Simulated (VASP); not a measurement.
# NiTe2 with r2SCAN: from relaxation to properties, part 3 of 7

Aim: relax NiTe2 with r2SCAN, compute its properties on that cell and hold them against experiment. The start is a cell from a database of measured crystal structures.

VASP 6.6.1, plane waves and PAW; the level of theory is named at each step.

Still holding for the runs below: The k-mesh is coarse for a metal.

So far. Step 4 (Magnetic order: antiferromagnetic, q = (1/2, 1/2, 1/2)): The energy lies +7.0 meV an atom from the first pattern, a difference of sampling, since both runs hold the same state. The moments fall under 0.1 μB, and the mesh shows no gap.

The database entry behind the starting cell is an old determination (1938), so it need not match the best structure at ambient conditions.

**5. Magnetic order: antiferromagnetic, q = (1/2, 1/2, 0)**

Level of this step: r2SCAN, spin-polarised from an antiferromagnetic start; plane waves and PAW (Ni, Te) (VASP).

Next, a pattern with opposite moments, which needs a doubled cell; q is given in the reciprocal vectors of the primitive cell.

INCAR

```
SYSTEM = NiTe2
PREC = Accurate
ENCUT = 400
EDIFF = 1E-06
NELM = 100
ISMEAR = 0
SIGMA = 0.05
LREAL = .FALSE.
ALGO = Normal
METAGGA = R2SCAN
LASPH = .TRUE.
NBANDS = 31
ISPIN = 2
MAGMOM = 1 -1 0 0 0 0
LMAXMIX = 4
LORBIT = 11
LWAVE = .FALSE.
LCHARG = .FALSE.
KPAR = 8
ISIF = 2
```

POSCAR

```
NiTe2
1.0
    7.7380000000      0.0000000000      0.0000000000
    1.9345000000      3.3506522872      0.0000000000
    0.0000000000      0.0000000000      5.3080000000
Ni Te
2 4
Direct
    0.0000000000      0.0000000000      0.0000000000
    0.5000000000      0.0000000000      0.0000000000
    0.8333333333      0.6666666667      0.2500000000
    0.3333333333      0.6666666667      0.2500000000
    0.1666666667      0.3333333333      0.7500000000
    0.6666666667      0.3333333333      0.7500000000
```

KPOINTS

```
Automatic mesh
0
Gamma
7 7 4
0 0 0
```

The projector-augmented-wave data sets are Ni and Te (PBE family, release 64).

Run with:

```console
> mpirun -np 8 vasp_std
```

Log:

```text
[... set-up lines as in an earlier step ...]
 entering main loop
       N       E                     dE             d eps       ncg     rms          rms(c)
DAV:   1     0.152132023249E+03    0.15213E+03   -0.15375E+04  7440   0.111E+03
DAV:   2    -0.112821055006E+03   -0.26495E+03   -0.25308E+03  7902   0.270E+02
DAV:   3    -0.134320167137E+03   -0.21499E+02   -0.20659E+02  8995   0.880E+01
DAV:   4    -0.134985563043E+03   -0.66540E+00   -0.66360E+00  8881   0.160E+01
DAV:   5    -0.135006415421E+03   -0.20852E-01   -0.20850E-01 10191   0.300E+00    0.198E+01
DAV:   6    -0.137272779762E+03   -0.22664E+01   -0.79737E+01  7908   0.141E+02    0.330E+01
DAV:   7    -0.127400676071E+03    0.98721E+01   -0.15464E+01  9229   0.772E+01    0.109E+01
DAV:   8    -0.127087275055E+03    0.31340E+00   -0.68400E+00  9889   0.426E+01    0.734E+00
DAV:   9    -0.126947409228E+03    0.13987E+00   -0.15271E+00 10378   0.141E+01    0.246E+00
DAV:  10    -0.126943373012E+03    0.40362E-02   -0.11232E-01 11556   0.368E+00    0.153E+00
DAV:  11    -0.126945862879E+03   -0.24899E-02   -0.12386E-02  8637   0.693E-01    0.788E-01
DAV:  12    -0.126946186345E+03   -0.32347E-03   -0.22158E-03 11026   0.670E-01    0.302E-01
DAV:  13    -0.126946273678E+03   -0.87334E-04   -0.76941E-04 11356   0.315E-01    0.118E-01
DAV:  14    -0.126946229388E+03    0.44290E-04   -0.29704E-04 11570   0.261E-01    0.360E-02
DAV:  15    -0.126946242454E+03   -0.13065E-04   -0.50403E-05  8637   0.479E-02    0.179E-02
DAV:  16    -0.126946244765E+03   -0.23119E-05   -0.10836E-05  8795   0.562E-02    0.101E-02
DAV:  17    -0.126946244499E+03    0.26624E-06   -0.11291E-06  5323   0.112E-02
   1 F= -.12694624E+03 E0= -.12694470E+03  d E =-.309765E-02  mag=    -0.0000
```

Wall time 2 min (8 MPI ranks of AMD EPYC 9R45, shared host); peak memory 3.3 GiB; 15 min of CPU time.

OUTCAR, selected parts (step 5):

```text
   k-points           NKPTS =     60   k-points in BZ     NKDIM =     60   number of bands    NBANDS=     31

   ENCUT  =  400.0 eV  29.40 Ry    5.42 a.u.  12.62  6.31  8.66*2*pi/ulx,y,z

   NELECT =      44.0000    total number of electrons

 E-fermi :   7.8844

 spin component 1
 k-point     1 :       0.0000    0.0000    0.0000
  band No.  band energies     occupation
    ...
     15       5.5715      1.00000
     16       5.6905      1.00000
     17       5.7474      1.00000
     18       6.0065      1.00000
     19       6.0204      1.00000
     20       7.8863      0.47942
     21       8.1312      0.00000
     22       8.1314      0.00000
     23       8.8029      0.00000
     24       8.8047      0.00000
    ...

 k-point     2 :       0.1429   -0.0000    0.0000
  band No.  band energies     occupation
    ...
     17       5.8235      1.00000
     18       5.9835      1.00000
     19       6.1032      1.00000
     20       7.5495      1.00000
     21       7.7986      0.99244
     22       8.0363      0.00001
     23       8.7327      0.00000
     24       9.0783      0.00000
     25       9.9068      0.00000
     26      10.2163      0.00000
    ...

  Total       -0.6549758     -0.6316461     -0.6996877      0.0202041      0.1070166     -0.1853585
  in kB       -7.6251228     -7.3535218     -8.1456512      0.2352133      1.2458700     -2.1579143
  external PRESSURE =      -7.7080986 kB  Pullay stress =       0.0000000 kB

 POSITION                                       TOTAL-FORCE (eV/Angst)
 -----------------------------------------------------------------------------------
      0.00000      0.00000      0.00000         0.000000      0.000000      0.000000
      3.86900      0.00000      0.00000         0.000000     -0.000000      0.000000
      7.73800      2.23377      1.32700        -0.023632      0.013644     -0.320367
      3.86900      2.23377      1.32700        -0.023632      0.013644     -0.320367
      1.93450      1.11688      3.98100         0.023632     -0.013644      0.320367
      5.80350      1.11688      3.98100         0.023632     -0.013644      0.320367
 -----------------------------------------------------------------------------------
    total drift:                                0.000000     -0.000000     -0.000000

  FREE ENERGIE OF THE ION-ELECTRON SYSTEM (eV)
  ---------------------------------------------------
  free  energy   TOTEN  =      -126.9462444992 eV

  energy  without entropy=     -126.9431468523  energy(sigma->0) =     -126.94469568

 magnetization (x)
# of ion       s       p       d       tot
------------------------------------------
    1       -0.000  -0.000  -0.000  -0.000
    2        0.000   0.000   0.000   0.000
    3        0.000   0.000  -0.000   0.000
    4       -0.000  -0.000   0.000  -0.000
    5        0.000   0.000  -0.000   0.000
    6       -0.000  -0.000   0.000  -0.000
--------------------------------------------------
tot          0.000   0.000   0.000   0.000

[... 1 part as in an earlier step ...]

[... 14 further parts left out ...]
```

Numbers from this step:

- SCF cycles: 17
- irreducible k-points: 60
- free energy (TOTEN): -126.9462 eV
- energy at zero smearing: -126.9447 eV
- Fermi energy: 7.884 eV
- pressure: -0.7708 GPa

Force by atom:

| atom | x (eV/Å) | y (eV/Å) | z (eV/Å) | size |
| --- | --- | --- | --- | --- |
| Ni1 | 0.000 | 0.000 | 0.000 | 0.000 |
| Ni2 | 0.000 | 0.000 | 0.000 | 0.000 |
| Te3 | -0.024 | 0.014 | -0.320 | 0.322 |
| Te4 | -0.024 | 0.014 | -0.320 | 0.322 |
| Te5 | 0.024 | -0.014 | 0.320 | 0.322 |
| Te6 | 0.024 | -0.014 | 0.320 | 0.322 |

The energy lies +4.2 meV an atom from the first pattern, a difference of sampling, since both runs hold the same state. The moments fall under 0.1 μB, and the mesh shows no gap.

**6. The orders side by side**

This step: collinear orders at r2SCAN; plane waves and PAW (VASP 6.6.1).

This step runs nothing: it gathers the runs above.

Patterns, by row:

| start | atoms | energy less that of the first (meV/atom) | largest site moment (μB) | end state |
| --- | --- | --- | --- | --- |
| ferromagnetic | 3 | 0 | 0 | non-magnetic |
| antiferromagnetic, q = (0, 0, 1/2) | 6 | -0.1 | 0 | non-magnetic |
| antiferromagnetic, q = (1/2, 1/2, 1/2) | 6 | 7 | 0 | non-magnetic |
| antiferromagnetic, q = (1/2, 1/2, 0) | 6 | 4.2 | 0 | non-magnetic |

All patterns lost their moments. Runs that ended non-magnetic differ by up to 7.0 meV an atom among themselves, which is the error from the unlike meshes of the cells. The session goes on with moments started at or near zero.

**7. Full relaxation (r2SCAN)**

This step: r2SCAN, zero-moment start; plane waves and PAW (Ni, Te) (VASP 6.6.1).

System of this step: NiTe2. The structure is trigonal, space group P-3m1 (No. 164). Conventional cell: a = 3.869 Å, b = 3.869 Å, c = 5.308 Å, α = 90.00°, β = 90.00°, γ = 120.00°. Ni has 6 Te at 2.60 Å nearest. Nearest to Te lie 3 Ni at 2.60 Å. Farther neighbours and most contacts between anions are not listed.

The start need not lie at this functional's minimum. ISIF = 3 frees volume, shape and positions, and EDIFFG sets the threshold on forces and stress at which the search stops.

Edit INCAR of step 5 so:

```diff
@@ -11,5 +11,5 @@
 LASPH = .TRUE.
-NBANDS = 31
+NBANDS = 18
 ISPIN = 2
-MAGMOM = 1 -1 0 0 0 0
+MAGMOM = -0 -0 -0
 LMAXMIX = 4
@@ -19,2 +19,5 @@
 KPAR = 8
-ISIF = 2
+IBRION = 2
+NSW = 60
+ISIF = 3
+EDIFFG = -0.01
```

POSCAR

```
NiTe2
1.0
    3.8690000000      0.0000000000      0.0000000000
   -1.9345000000      3.3506522872      0.0000000000
    0.0000000000      0.0000000000      5.3080000000
Ni Te
1 2
Direct
    0.0000000000      0.0000000000      0.0000000000
    0.3333333333      0.6666666667      0.2500000000
    0.6666666667      0.3333333333      0.7500000000
```

KPOINTS is that of step 5.

Run with:

```console
> mpirun -np 8 vasp_std
```

Log:

```text
[banner, memory and clock lines left out]
running    8 mpi-ranks, on    1 nodes
 distrk:  each k-point on    1 cores,    8 groups
 distr:  one band on    1 cores,    1 groups

 POSCAR found type information on POSCAR NiTe
 POSCAR found :  2 types and       3 ions
 [... a notice as in an earlier step ...]

 [... a notice as in an earlier step ...]

 LDA part: xc-table for (None), standard interpolation
 POSCAR, INCAR and KPOINTS ok, starting setup
 FFT: planning ... GRIDC
 FFT: planning ... GRID_SOFT
 FFT: planning ... GRID
 WAVECAR not read
 entering main loop
       N       E                     dE             d eps       ncg     rms          rms(c)
DAV:   1     0.494273245456E+02    0.49427E+02   -0.78692E+03  2024   0.941E+02
DAV:   2    -0.610020582754E+02   -0.11043E+03   -0.10584E+03  2158   0.211E+02
DAV:   3    -0.674844398522E+02   -0.64824E+01   -0.63662E+01  2528   0.584E+01
DAV:   4    -0.676101596636E+02   -0.12572E+00   -0.12552E+00  2466   0.799E+00
DAV:   5    -0.676135666244E+02   -0.34070E-02   -0.34068E-02  2548   0.139E+00    0.135E+01
DAV:   6    -0.683404680413E+02   -0.72690E+00   -0.37499E+01  2174   0.113E+02    0.215E+01
DAV:   7    -0.635957366022E+02    0.47447E+01   -0.71723E+00  2594   0.644E+01    0.630E+00
DAV:   8    -0.636001751698E+02   -0.44386E-02   -0.26335E+00  2500   0.292E+01    0.487E+00
DAV:   9    -0.634888895385E+02    0.11129E+00   -0.50748E-01  2540   0.113E+01    0.137E+00
DAV:  10    -0.634853984513E+02    0.34911E-02   -0.45522E-02  2844   0.297E+00    0.666E-01
DAV:  11    -0.634866595096E+02   -0.12611E-02   -0.75760E-03  3038   0.886E-01    0.225E-01
DAV:  12    -0.634865639916E+02    0.95518E-04   -0.17965E-04  2654   0.188E-01    0.139E-01
DAV:  13    -0.634864614368E+02    0.10255E-03   -0.20213E-04  2378   0.271E-01    0.224E-02
DAV:  14    -0.634864663609E+02   -0.49241E-05   -0.39009E-05  3020   0.525E-02    0.712E-03
DAV:  15    -0.634864680105E+02   -0.16496E-05   -0.14602E-06  1134   0.157E-02    0.583E-03
DAV:  16    -0.634864683818E+02   -0.37128E-06   -0.49864E-07  1094   0.914E-03
   1 F= -.63486468E+02 E0= -.63484981E+02  d E =-.634865E+02  mag=     0.0016
 curvature:   0.00 expect dE= 0.000E+00 dE for cont linesearch  0.000E+00
 trial: gam= 0.00000 g(F)=  0.929E-02 g(S)=  0.672E-02 ort = 0.000E+00 (trialstep = 0.100E+01)
 search vector abs. value=  0.160E-01
 bond charge predicted
       N       E                     dE             d eps       ncg     rms          rms(c)
DAV:   1    -0.635876646144E+02   -0.10120E+00   -0.11758E+00  2224   0.160E+01    0.326E+00
DAV:   2    -0.640236370829E+02   -0.43597E+00   -0.32797E+00  2280   0.351E+01    0.664E+00
DAV:   3    -0.634799732565E+02    0.54366E+00   -0.13865E+00  2280   0.269E+01    0.458E-01
DAV:   4    -0.634942030190E+02   -0.14230E-01   -0.76035E-02  2540   0.229E+00    0.592E-01
DAV:   5    -0.634912862823E+02    0.29167E-02   -0.11212E-02  2302   0.193E+00    0.128E-01
DAV:   6    -0.634913866400E+02   -0.10036E-03   -0.50470E-04  2222   0.151E-01    0.126E-01
DAV:   7    -0.634913848667E+02    0.17733E-05   -0.22216E-05  2748   0.469E-02    0.916E-02
DAV:   8    -0.634914169768E+02   -0.32110E-04   -0.15008E-04  2376   0.190E-01    0.488E-02
DAV:   9    -0.634914299283E+02   -0.12952E-04   -0.23825E-05  2520   0.609E-02    0.451E-02
DAV:  10    -0.634914014158E+02    0.28513E-04   -0.53102E-05  2274   0.111E-01    0.458E-02
DAV:  11    -0.634913810835E+02    0.20332E-04   -0.87931E-05  2972   0.134E-01    0.363E-02
DAV:  12    -0.634913825076E+02   -0.14241E-05   -0.30595E-05  2982   0.735E-02    0.290E-02
DAV:  13    -0.634913846389E+02   -0.21313E-05   -0.21334E-06  1876   0.160E-02    0.217E-02
DAV:  14    -0.634913851490E+02   -0.51006E-06   -0.14544E-06  1024   0.188E-02
   2 F= -.63491385E+02 E0= -.63489934E+02  d E =-.491677E-02  mag=     0.0001
[... from here on, the cycles between the ionic steps are left out ...]
   3 F= -.63492337E+02 E0= -.63490881E+02  d E =-.586861E-02  mag=     0.0011
   4 F= -.63492326E+02 E0= -.63490872E+02  d E =-.585811E-02  mag=     0.0009
   5 F= -.63494967E+02 E0= -.63493530E+02  d E =-.264088E-02  mag=    -0.0000
   6 F= -.63496153E+02 E0= -.63494787E+02  d E =-.382649E-02  mag=     0.0006
   7 F= -.63497154E+02 E0= -.63495791E+02  d E =-.100148E-02  mag=     0.0022
   8 F= -.63497220E+02 E0= -.63495862E+02  d E =-.106696E-02  mag=    -0.0006
   9 F= -.63497720E+02 E0= -.63496376E+02  d E =-.500122E-03  mag=    -0.0018
  10 F= -.63498080E+02 E0= -.63496825E+02  d E =-.860416E-03  mag=    -0.0042
  11 F= -.63498160E+02 E0= -.63496895E+02  d E =-.795467E-04  mag=    -0.0088
  12 F= -.63498173E+02 E0= -.63496882E+02  d E =-.923707E-04  mag=     0.0002
 curvature:  -0.73 expect dE=-0.454E-04 dE for cont linesearch -0.739E-05
 ZBRENT: interpolating
 opt :   0.7944  next Energy=   -63.498178 (dE=-0.973E-04)
 bond charge predicted
       N       E                     dE             d eps       ncg     rms          rms(c)
DAV:   1    -0.634982388386E+02   -0.65832E-04   -0.71092E-04  2318   0.373E-01    0.825E-02
DAV:   2    -0.634986094284E+02   -0.37059E-03   -0.21685E-03  2304   0.934E-01    0.211E-01
DAV:   3    -0.634981708809E+02    0.43855E-03   -0.12127E-03  2244   0.716E-01    0.150E-02
DAV:   4    -0.634981774702E+02   -0.65893E-05   -0.28022E-05  2072   0.341E-02    0.907E-03
DAV:   5    -0.634981754955E+02    0.19747E-05   -0.15520E-06  1092   0.208E-02    0.256E-03
DAV:   6    -0.634981752666E+02    0.22883E-06   -0.56121E-07  1012   0.656E-03
  13 F= -.63498175E+02 E0= -.63496890E+02  d E =-.949019E-04  mag=     0.0003
 curvature:  -0.49 expect dE=-0.107E-04 dE for cont linesearch -0.223E-09
 trial: gam= 0.11700 g(F)=  0.668E-05 g(S)=  0.150E-04 ort = 0.395E-06 (trialstep = 0.517E+00)
 search vector abs. value=  0.266E-04
 reached required accuracy - stopping structural energy minimisation
```

Wall time 2.9 min (8 MPI ranks); peak memory 1.9 GiB; 22 min of CPU time.

Parts of OUTCAR (step 7):

```text
   k-points           NKPTS =     28   k-points in BZ     NKDIM =     28   number of bands    NBANDS=     18

   NELECT =      22.0000    total number of electrons

 E-fermi :   7.7922

 spin component 1
 k-point     1 :       0.0000    0.0000    0.0000
  band No.  band energies     occupation
    ...
      4       3.9940      1.00000
      5       3.9941      1.00000
      6       5.4296      1.00000
      7       5.4296      1.00000
      8       5.9112      1.00000
      9       8.0522      0.00000
     10       8.0522      0.00000
     11       8.8652      0.00000
     12       8.8652      0.00000
     13      10.0406      0.00000
    ...

 k-point     2 :       0.1429    0.0000    0.0000
  band No.  band energies     occupation
    ...
      6       5.2520      1.00000
      7       5.3370      1.00000
      8       5.7947      1.00000
      9       6.6133      1.00000
     10       7.2307      1.00000
     11       8.2893      0.00000
     12       9.4129      0.00000
     13       9.8113      0.00000
     14      12.8518      0.00000
     15      13.9812      0.00000
    ...

  Total        0.0210916      0.0210916      0.0067333      0.0000000      0.0000000      0.0000000
  in kB        0.4879827      0.4879827      0.1557834      0.0000000      0.0000000      0.0000000
  external PRESSURE =       0.3772496 kB  Pullay stress =       0.0000000 kB

 POSITION                                       TOTAL-FORCE (eV/Angst)
 -----------------------------------------------------------------------------------
      0.00000     -0.00000      0.00000         0.000000     -0.000000      0.000000
     -0.00000      2.22463      1.30591         0.000000      0.000000     -0.008322
      1.92659      1.11232      4.07986        -0.000000     -0.000000      0.008322
 -----------------------------------------------------------------------------------
    total drift:                                0.000000      0.000000     -0.000000

  FREE ENERGIE OF THE ION-ELECTRON SYSTEM (eV)
  ---------------------------------------------------
  free  energy   TOTEN  =       -63.4981752666 eV

  energy  without entropy=      -63.4956042139  energy(sigma->0) =      -63.49688974

 reached required accuracy - stopping structural energy minimisation

 magnetization (x)
# of ion       s       p       d       tot
------------------------------------------
    1        0.000  -0.000   0.000   0.000
    2        0.000  -0.000   0.000  -0.000
    3        0.000  -0.000   0.000  -0.000
--------------------------------------------------
tot          0.000  -0.000   0.000   0.000

[... 6 parts as in an earlier step ...]

[... 15 further parts left out ...]
```

CONTCAR:

```
NiTe2
   1.00000000000000
     3.8531728570210491   -0.0000000000000000   -0.0000000000000000
    -1.9265864285105245    3.3369455793114242    0.0000000000000000
     0.0000000000000000   -0.0000000000000000    5.3857728492067114
  Ni              Te
     1     2
Direct
     0.0000000000000000    0.0000000000000000    0.0000000000000000
     0.3333333332999970    0.6666666667000030    0.2424745446342535
     0.6666666667000030    0.3333333332999970    0.7575254553657467
```

This run allows spin, but its moments start at zero, where symmetry between the spins tends to hold them, although Ni can carry a moment. The bonds form layers, held to each other by dispersion, which r2SCAN holds only at short range, so the spacing between them may come out too wide. The run keeps the 12 symmetry operations of its start, so it cannot find a distortion of lower symmetry.

Relaxation path:

| step | energy less that of the first step (eV) | largest force (eV/Å) | pressure (GPa) | volume (Å³) |
| --- | --- | --- | --- | --- |
| 1 | 0.0000 | 0.3103 | -0.87 | 68.81 |
| 2 | -0.0049 | 0.0436 | 1.04 | 67.58 |
| 3 | -0.0059 | 0.1222 | 0.39 | 67.92 |
| 4 | -0.0059 | 0.1152 | 0.53 | 67.89 |
| 5 | -0.0085 | 0.0577 | 0.35 | 68.28 |
| 6 | -0.0097 | 0.0159 | 0.16 | 68.78 |
| 7 | -0.0107 | 0.0281 | -0.20 | 69.16 |
| 8 | -0.0108 | 0.0567 | -0.43 | 69.42 |
| 9 | -0.0113 | 0.0495 | -0.30 | 69.40 |
| 10 | -0.0116 | 0.0313 | -0.11 | 69.37 |
| 11 | -0.0117 | 0.0187 | -0.05 | 69.30 |
| 12 | -0.0117 | 0.0036 | 0.08 | 69.22 |
| 13 | -0.0117 | 0.0083 | 0.04 | 69.25 |

| conventional cell, symmetrised | before | after | change |
| --- | --- | --- | --- |
| a (Å) | 3.869 | 3.853 | -0.4 % |
| b (Å) | 3.869 | 3.853 | -0.4 % |
| c (Å) | 5.308 | 5.386 | +1.5 % |
| volume (Å³/atom) | 22.94 | 23.08 | +0.6 % |

The atoms that moved most (Å, as changes of fractional coordinates times the final cell):

| atom | dx | dy | dz | length |
| --- | --- | --- | --- | --- |
| Te2 | 0.000 | 0.000 | -0.041 | 0.041 |
| Te3 | 0.000 | 0.000 | 0.041 | 0.041 |

Final coordinates:

```
Ni Te
1.0
     3.85317    0.00000    0.00000
    -1.92659    3.33695    0.00000
     0.00000    0.00000    5.38577
Ni Te
1 2
Direct
  0.00000 0.00000 0.00000
  0.33333 0.66667 0.24247
  0.66667 0.33333 0.75753
```

Numbers from this step:

* electrons: 22
* bands: 18
* irreducible k-points: 28
* symmetry operations: 12
* free energy (TOTEN): -63.4982 eV
* energy at zero smearing: -63.4969 eV
* Fermi energy: 7.792 eV
* pressure: 0.03772 GPa
* SCF cycles over all ionic steps: 123

It ends with a largest force of 0.008 eV/Å and a pressure of 0.04 GPa.

[end of part 3 of 7]

[Lines on the potential files, build, host, timing and source positions are cut from VASP's logs without a mark.]

[Logs are printed without paths, hosts, clocks, repeated set-up lines and the standing remarks that a program may print on its own settings, such as how far it seeks lower states.]

[Hosts, paths, dates, database ids (printed as entryN), source tags and the programs' standing remarks are cut or masked in the printed files.]

[A measured line is paired with the nearest computed mode of its activity, which favours agreement.]

[In band tables of VASP the shares of atoms and orbitals are scaled to a sum of 1 inside the atoms' spheres.]
